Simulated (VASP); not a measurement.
OSZICAR of a VASP run on CsBr (CsCl type):

File OSZICAR:
```
       N       E                     dE             d eps       ncg     rms          rms(c)
DAV:   1     0.643606322118E+02    0.64361E+02   -0.69874E+03   480   0.117E+03
DAV:   2    -0.380282494188E+02   -0.10239E+03   -0.96126E+02   728   0.191E+02
DAV:   3    -0.452938361799E+02   -0.72656E+01   -0.72405E+01   608   0.578E+01
DAV:   4    -0.453691118744E+02   -0.75276E-01   -0.75255E-01   552   0.680E+00
DAV:   5    -0.453697151940E+02   -0.60332E-03   -0.60323E-03   612   0.614E-01    0.169E+00
DAV:   6    -0.420363314441E+02    0.33334E+01   -0.54809E-01   532   0.661E+00    0.141E+00
DAV:   7    -0.410355940194E+02    0.10007E+01   -0.47930E-01   512   0.574E+00    0.520E-01
DAV:   8    -0.417744446920E+02   -0.73885E+00   -0.38280E-01   484   0.681E+00    0.461E-01
DAV:   9    -0.416319360978E+02    0.14251E+00   -0.15162E-01   504   0.490E+00    0.258E-01
DAV:  10    -0.417605051469E+02   -0.12857E+00   -0.16113E-01   480   0.468E+00    0.774E-02
DAV:  11    -0.417343274467E+02    0.26178E-01   -0.25048E-02   496   0.205E+00    0.619E-02
DAV:  12    -0.417444643590E+02   -0.10137E-01   -0.76699E-03   496   0.112E+00    0.434E-02
DAV:  13    -0.417426690080E+02    0.17954E-02   -0.32180E-04   548   0.232E-01    0.341E-02
DAV:  14    -0.417454966057E+02   -0.28276E-02   -0.13446E-03   484   0.477E-01    0.820E-03
DAV:  15    -0.417455495328E+02   -0.52927E-04   -0.68391E-05   556   0.114E-01    0.446E-03
DAV:  16    -0.417455649611E+02   -0.15428E-04   -0.40425E-06   532   0.270E-02    0.404E-03
DAV:  17    -0.417455464075E+02    0.18554E-04   -0.94455E-06   508   0.426E-02    0.103E-03
DAV:  18    -0.417455688572E+02   -0.22450E-04   -0.12353E-05   504   0.510E-02    0.788E-04
DAV:  19    -0.417455689729E+02   -0.11570E-06   -0.10820E-07   432   0.346E-03    0.611E-04
DAV:  20    -0.417455688898E+02    0.83131E-07   -0.29258E-08   340   0.245E-03
   1 F= -.41745569E+02 E0= -.41745569E+02  d E =-.338430E-13
```

Problem. Which electronic solver shows in the log?

Solution. It is blocked Davidson (ALGO = Normal, or the opening steps of other solvers). The INCAR had ALGO = Normal.

Problem. Can the final energy be trusted as converged?

Solution. Self-consistency was reached. It stopped with EDIFF = 1E-7, NELM = 100 (r2SCAN+rVV10, plane waves, VASP's PBE PAW potentials (set 64)).

The compound is CsBr in the CsCl type structure. It was relaxed first.
